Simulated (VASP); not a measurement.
# GaS monolayer and its bilayer, part 4 of 9

Aim: relax GaS monolayer, place its levels against the vacuum, then find how two sheets stack and bind.

VASP 6.6.1, plane waves and PAW; the level of theory is named at each step.

So far. Step 3 (A second relaxation): The start already met the threshold, so nothing moved. Step 4 (Potential and states of the slab): The vacuum level lies 6.53 eV above the highest filled level at the upper face; both faces agree, as the slab has next to no dipole.

## (5) The slab in a field, field -0.1

Level of this step: r2SCAN with rVV10; plane waves and PAW (Ga, S) (VASP).

A field across the slab, with the atoms held, gives the electronic response: the dipole changes linearly with the field, and the energy has a linear term from the slab's own dipole and a quadratic one from its polarisability.

INCAR

```
SYSTEM = GaS
PREC = Normal
ENCUT = 350
EDIFF = 1E-06
NELM = 120
ISMEAR = 0
SIGMA = 0.03
LREAL = .FALSE.
ALGO = Normal
METAGGA = R2SCAN
LUSE_VDW = .TRUE.
IVDW_NL = 2
BPARAM = 11.95
CPARAM = 0.0093
LASPH = .TRUE.
NBANDS = 15
LORBIT = 11
LWAVE = .FALSE.
LCHARG = .FALSE.
KPAR = 4
IDIPOL = 3
LDIPOL = .TRUE.
DIPOL = 0.5 0.5 0.5
EFIELD = -0.1
```

POSCAR

```
GaS
1.0
    3.5826026901      0.0000000000      0.0000000000
   -1.7913013451      3.1026249413      0.0000000000
    0.0000000000      0.0000000000     22.0000000000
Ga S
2 2
Direct
    0.3333333333      0.6666666667      0.4446350954
    0.3333333333      0.6666666667      0.5553649046
    0.6666666667      0.3333333333      0.3953855115
    0.6666666667      0.3333333333      0.6046144885
```

KPOINTS

```
Automatic mesh
0
Gamma
12 12 1
0 0 0
```

PAW data sets: Ga and S (PBE family, release 64).

Started as:

```console
mpirun -np 4 vasp_std
```

What it wrote:

```text
[... set-up lines as in an earlier step ...]
 entering main loop
       N       E                     dE             d eps       ncg     rms          rms(c)
Total rVV10 correction in eV:      0.5347773    23.5777878
Total rVV10 correction in eV:      0.5347773    23.5777878
Total rVV10 correction in eV:      0.5347773    23.5777878
Total rVV10 correction in eV:      0.5347773    23.5777878
DAV:   1     0.819099052909E+02    0.81910E+02   -0.49560E+03   570   0.637E+02
DAV:   2    -0.307143484003E+02   -0.11262E+03   -0.10680E+03   836   0.143E+02
DAV:   3    -0.441210814185E+02   -0.13407E+02   -0.13275E+02   780   0.590E+01
DAV:   4    -0.444626122259E+02   -0.34153E+00   -0.34107E+00   767   0.114E+01
DAV:   5    -0.444722395671E+02   -0.96273E-02   -0.96262E-02   803   0.191E+00    0.955E+00
Total rVV10 correction in eV:      0.5463635    23.5782123
Total rVV10 correction in eV:      0.5463635    23.5782123
Total rVV10 correction in eV:      0.5463635    23.5782123
Total rVV10 correction in eV:      0.5463635    23.5782123
DAV:   6    -0.414104702351E+02    0.30618E+01   -0.11111E+00   766   0.690E+00    0.747E+00
Total rVV10 correction in eV:      0.5654530    23.5790821
Total rVV10 correction in eV:      0.5654530    23.5790821
Total rVV10 correction in eV:      0.5654530    23.5790821
Total rVV10 correction in eV:      0.5654530    23.5790821
DAV:   7    -0.414345583799E+02   -0.24088E-01   -0.59050E-01   794   0.435E+00    0.112E+00
Total rVV10 correction in eV:      0.5623465    23.5788374
Total rVV10 correction in eV:      0.5623465    23.5788374
Total rVV10 correction in eV:      0.5623465    23.5788374
Total rVV10 correction in eV:      0.5623465    23.5788374
DAV:   8    -0.414169443751E+02    0.17614E-01   -0.68029E-02   703   0.165E+00    0.961E-01
Total rVV10 correction in eV:      0.5645423    23.5787677
Total rVV10 correction in eV:      0.5645423    23.5787677
Total rVV10 correction in eV:      0.5645423    23.5787677
Total rVV10 correction in eV:      0.5645423    23.5787677
DAV:   9    -0.414195370770E+02   -0.25927E-02   -0.89004E-03   745   0.581E-01    0.131E-01
Total rVV10 correction in eV:      0.5653646    23.5786572
Total rVV10 correction in eV:      0.5653646    23.5786572
Total rVV10 correction in eV:      0.5653646    23.5786572
Total rVV10 correction in eV:      0.5653646    23.5786572
DAV:  10    -0.414200778686E+02   -0.54079E-03   -0.52412E-04   724   0.192E-01    0.776E-02
Total rVV10 correction in eV:      0.5661756    23.5785147
Total rVV10 correction in eV:      0.5661756    23.5785147
Total rVV10 correction in eV:      0.5661756    23.5785147
Total rVV10 correction in eV:      0.5661756    23.5785147
DAV:  11    -0.414207893141E+02   -0.71145E-03   -0.41008E-04   724   0.134E-01    0.338E-02
Total rVV10 correction in eV:      0.5663970    23.5784388
Total rVV10 correction in eV:      0.5663970    23.5784388
Total rVV10 correction in eV:      0.5663970    23.5784388
Total rVV10 correction in eV:      0.5663970    23.5784388
DAV:  12    -0.414209847425E+02   -0.19543E-03   -0.27156E-05   738   0.369E-02    0.221E-02
Total rVV10 correction in eV:      0.5669748    23.5782594
Total rVV10 correction in eV:      0.5669748    23.5782594
Total rVV10 correction in eV:      0.5669748    23.5782594
Total rVV10 correction in eV:      0.5669748    23.5782594
DAV:  13    -0.414213058108E+02   -0.32107E-03   -0.10647E-04   696   0.633E-02    0.233E-02
Total rVV10 correction in eV:      0.5673372    23.5780748
Total rVV10 correction in eV:      0.5673372    23.5780748
Total rVV10 correction in eV:      0.5673372    23.5780748
Total rVV10 correction in eV:      0.5673372    23.5780748
DAV:  14    -0.414215359018E+02   -0.23009E-03   -0.45160E-05   731   0.396E-02    0.921E-03
Total rVV10 correction in eV:      0.5676171    23.5779188
Total rVV10 correction in eV:      0.5676171    23.5779188
Total rVV10 correction in eV:      0.5676171    23.5779188
Total rVV10 correction in eV:      0.5676171    23.5779188
DAV:  15    -0.414217366514E+02   -0.20075E-03   -0.30609E-05   717   0.311E-02    0.672E-03
Total rVV10 correction in eV:      0.5676827    23.5778324
Total rVV10 correction in eV:      0.5676827    23.5778324
Total rVV10 correction in eV:      0.5676827    23.5778324
Total rVV10 correction in eV:      0.5676827    23.5778324
DAV:  16    -0.414218342964E+02   -0.97645E-04   -0.13822E-05   738   0.197E-02    0.774E-03
Total rVV10 correction in eV:      0.5677239    23.5777919
Total rVV10 correction in eV:      0.5677239    23.5777919
Total rVV10 correction in eV:      0.5677239    23.5777919
Total rVV10 correction in eV:      0.5677239    23.5777919
DAV:  17    -0.414218774888E+02   -0.43192E-04   -0.83862E-06   710   0.145E-02    0.409E-03
Total rVV10 correction in eV:      0.5677236    23.5777905
Total rVV10 correction in eV:      0.5677236    23.5777905
Total rVV10 correction in eV:      0.5677236    23.5777905
Total rVV10 correction in eV:      0.5677236    23.5777905
DAV:  18    -0.414218910281E+02   -0.13539E-04   -0.39673E-06   677   0.110E-02    0.820E-04
Total rVV10 correction in eV:      0.5677123    23.5777971
Total rVV10 correction in eV:      0.5677123    23.5777971
Total rVV10 correction in eV:      0.5677123    23.5777971
Total rVV10 correction in eV:      0.5677123    23.5777971
DAV:  19    -0.414218975926E+02   -0.65645E-05   -0.27862E-06   632   0.877E-03    0.147E-03
Total rVV10 correction in eV:      0.5677052    23.5778061
Total rVV10 correction in eV:      0.5677052    23.5778061
Total rVV10 correction in eV:      0.5677052    23.5778061
Total rVV10 correction in eV:      0.5677052    23.5778061
DAV:  20    -0.414219024644E+02   -0.48717E-05   -0.45856E-07   635   0.569E-03    0.655E-04
Total rVV10 correction in eV:      0.5677025    23.5778135
Total rVV10 correction in eV:      0.5677025    23.5778135
Total rVV10 correction in eV:      0.5677025    23.5778135
Total rVV10 correction in eV:      0.5677025    23.5778135
DAV:  21    -0.414219051504E+02   -0.26861E-05   -0.29106E-07   565   0.461E-03    0.510E-04
Total rVV10 correction in eV:      0.5677036    23.5778083
Total rVV10 correction in eV:      0.5677036    23.5778083
Total rVV10 correction in eV:      0.5677036    23.5778083
Total rVV10 correction in eV:      0.5677036    23.5778083
DAV:  22    -0.414219072783E+02   -0.21279E-05   -0.13758E-07   572   0.321E-03    0.484E-04
Total rVV10 correction in eV:      0.5677028    23.5778070
Total rVV10 correction in eV:      0.5677028    23.5778070
Total rVV10 correction in eV:      0.5677028    23.5778070
Total rVV10 correction in eV:      0.5677028    23.5778070
DAV:  23    -0.414219085036E+02   -0.12252E-05   -0.74996E-08   607   0.250E-03    0.291E-04
Total rVV10 correction in eV:      0.5677027    23.5778057
Total rVV10 correction in eV:      0.5677027    23.5778057
Total rVV10 correction in eV:      0.5677027    23.5778057
Total rVV10 correction in eV:      0.5677027    23.5778057
DAV:  24    -0.414219088195E+02   -0.31592E-06   -0.11877E-08   544   0.956E-04
Total rVV10 correction in eV:      0.5677026    23.5778049
Total rVV10 correction in eV:      0.5677026    23.5778049
Total rVV10 correction in eV:      0.5677026    23.5778049
Total rVV10 correction in eV:      0.5677026    23.5778049
Total rVV10 correction in eV:      0.5677028    23.5778051
Total rVV10 correction in eV:      0.5677028    23.5778051
Total rVV10 correction in eV:      0.5677028    23.5778051
Total rVV10 correction in eV:      0.5677028    23.5778051
   1 F= -.41421909E+02 E0= -.41421909E+02  d E =-.334206E-23
```

Run time: 57 s. Hardware: 4 MPI ranks of Intel Xeon 6975P-C (Granite Rapids), shared host; peak memory 1.2 GiB.

From OUTCAR (step 5):

```text
   NELECT =      18.0000    total number of electrons

 dipolmoment           0.000000      0.000000     -0.038153 electrons x Angstroem

 E-fermi :  -3.3963

 k-point     1 :       0.0000    0.0000    0.0000
  band No.  band energies     occupation
    ...
      5      -4.5296      2.00000
      6      -4.5296      2.00000
      7      -4.4170      2.00000
      8      -4.4170      2.00000
      9      -3.7012      2.00000
     10      -0.4021      0.00000
     11       0.6350      0.00000
     12       2.1717      0.00000
     13       2.1717      0.00000
     14       2.5342      0.00000
    ...

  Total        0.0080747      0.0080747     -0.0332039     -0.0000000      0.0000000      0.0000000
  in kB        0.0529035      0.0529035     -0.2175450     -0.0000000      0.0000000      0.0000000
  external PRESSURE =      -0.0372460 kB  Pullay stress =       0.0000000 kB

 POSITION                                       TOTAL-FORCE (eV/Angst)
 -----------------------------------------------------------------------------------
     -0.00000      2.06842      9.78197        -0.000000     -0.000000      0.015837
     -0.00000      2.06842     12.21803         0.000000      0.000000      0.027554
      1.79130      1.03421      8.69848        -0.000000     -0.000000     -0.018610
      1.79130      1.03421     13.30152         0.000000     -0.000000     -0.024781
 -----------------------------------------------------------------------------------
    total drift:                                0.000005      0.000004      0.000044

  FREE ENERGIE OF THE ION-ELECTRON SYSTEM (eV)
  ---------------------------------------------------
  free  energy   TOTEN  =       -41.4219088195 eV

  energy  without entropy=      -41.4219088195  energy(sigma->0) =      -41.42190882

 vacuum level on the upper side and lower side of the slab         3.704         2.211

[... 8 parts as in an earlier step ...]

[... 9 further parts left out ...]
```

Numbers from this step:

```
electronic cycles              : 24
Fermi energy                   : -3.396 eV
dipole moment                  : 0, 0, -0.03815 e·Å
gap on the k-mesh              : 2.828 eV
least direct gap on the k-mesh : 3.299 eV
```

VASP counts the dipole in electrons times Å, so a positive number points the physical dipole along −c. A positive EFIELD is likewise a physical field along −c.

Energy at zero smearing: -41.42191 eV.

## (6) The slab in a field, field 0.1

Edit INCAR of step 5 so:

```diff
@@ -23,2 +23,2 @@
 DIPOL = 0.5 0.5 0.5
-EFIELD = -0.1
+EFIELD = 0.1
```

POSCAR is that of step 5.

KPOINTS is that of step 5.

Started as:

```console
mpirun -np 4 vasp_std
```

What it wrote:

```text
[... set-up lines as in an earlier step ...]
 entering main loop
       N       E                     dE             d eps       ncg     rms          rms(c)
Total rVV10 correction in eV:      0.5347773    23.5777878
Total rVV10 correction in eV:      0.5347773    23.5777878
Total rVV10 correction in eV:      0.5347773    23.5777878
Total rVV10 correction in eV:      0.5347773    23.5777878
DAV:   1     0.819414290756E+02    0.81941E+02   -0.49600E+03   570   0.637E+02
DAV:   2    -0.308881276094E+02   -0.11283E+03   -0.10721E+03   852   0.144E+02
DAV:   3    -0.441252295667E+02   -0.13237E+02   -0.13114E+02   794   0.585E+01
DAV:   4    -0.444633800055E+02   -0.33815E+00   -0.33774E+00   754   0.113E+01
DAV:   5    -0.444723015871E+02   -0.89216E-02   -0.89210E-02   817   0.183E+00    0.954E+00
Total rVV10 correction in eV:      0.5463639    23.5782115
Total rVV10 correction in eV:      0.5463639    23.5782115
Total rVV10 correction in eV:      0.5463639    23.5782115
Total rVV10 correction in eV:      0.5463639    23.5782115
[...]
Total rVV10 correction in eV:      0.5677035    23.5778085
DAV:  22    -0.414219078390E+02   -0.17652E-05   -0.13013E-07   586   0.329E-03    0.511E-04
Total rVV10 correction in eV:      0.5677029    23.5778069
Total rVV10 correction in eV:      0.5677029    23.5778069
Total rVV10 correction in eV:      0.5677029    23.5778069
Total rVV10 correction in eV:      0.5677029    23.5778069
DAV:  23    -0.414219095721E+02   -0.17331E-05   -0.99567E-08   572   0.284E-03    0.300E-04
Total rVV10 correction in eV:      0.5677028    23.5778059
Total rVV10 correction in eV:      0.5677028    23.5778059
Total rVV10 correction in eV:      0.5677028    23.5778059
Total rVV10 correction in eV:      0.5677028    23.5778059
DAV:  24    -0.414219097369E+02   -0.16479E-06   -0.12015E-08   579   0.941E-04
Total rVV10 correction in eV:      0.5677028    23.5778049
Total rVV10 correction in eV:      0.5677028    23.5778049
Total rVV10 correction in eV:      0.5677028    23.5778049
Total rVV10 correction in eV:      0.5677028    23.5778049
Total rVV10 correction in eV:      0.5677029    23.5778051
Total rVV10 correction in eV:      0.5677029    23.5778051
Total rVV10 correction in eV:      0.5677029    23.5778051
Total rVV10 correction in eV:      0.5677029    23.5778051
   1 F= -.41421910E+02 E0= -.41421910E+02  d E =-.328368E-23
```

Run time: 58 s. Hardware: 4 MPI ranks; peak memory 1.2 GiB.

OUTCAR, selected parts (step 6):

```text
  Total        0.0081070      0.0081070     -0.0332570     -0.0000000     -0.0000000      0.0000000
  in kB        0.0531152      0.0531152     -0.2178926     -0.0000000     -0.0000000      0.0000000
  external PRESSURE =      -0.0372207 kB  Pullay stress =       0.0000000 kB

 POSITION                                       TOTAL-FORCE (eV/Angst)
 -----------------------------------------------------------------------------------
     -0.00000      2.06842      9.78197        -0.000000      0.000000     -0.027559
     -0.00000      2.06842     12.21803        -0.000000     -0.000000     -0.015847
      1.79130      1.03421      8.69848         0.000000     -0.000000      0.024668
      1.79130      1.03421     13.30152         0.000000     -0.000000      0.018738
 -----------------------------------------------------------------------------------
    total drift:                                0.000000     -0.000001     -0.000003

  FREE ENERGIE OF THE ION-ELECTRON SYSTEM (eV)
  ---------------------------------------------------
  free  energy   TOTEN  =       -41.4219097369 eV

  energy  without entropy=      -41.4219097369  energy(sigma->0) =      -41.42190974

[... 2 parts as in an earlier step ...]

[... 1 further part left out ...]
[key lines of the parts left out:]
E-fermi :  -3.3962
```

This step gave:

- dipole moment: 0, 0, 0.03815 e·Å

Energy at zero smearing: -41.42191 eV.

(Part 4 of 9 ends here.)

[Lines on the potential files, build, host, timing and source positions are cut from VASP's logs without a mark.]

[Logs are printed without paths, hosts, clocks, repeated set-up lines and the standing remarks that a program may print on its own settings, such as how far it seeks lower states.]

[Hosts, paths, dates, database ids (printed as entryN), source tags and the programs' standing remarks are cut or masked in the printed files.]

[Runs that stopped without an error message from VASP are left out.]

[In band tables of VASP the shares of atoms and orbitals are scaled to a sum of 1 inside the atoms' spheres.]
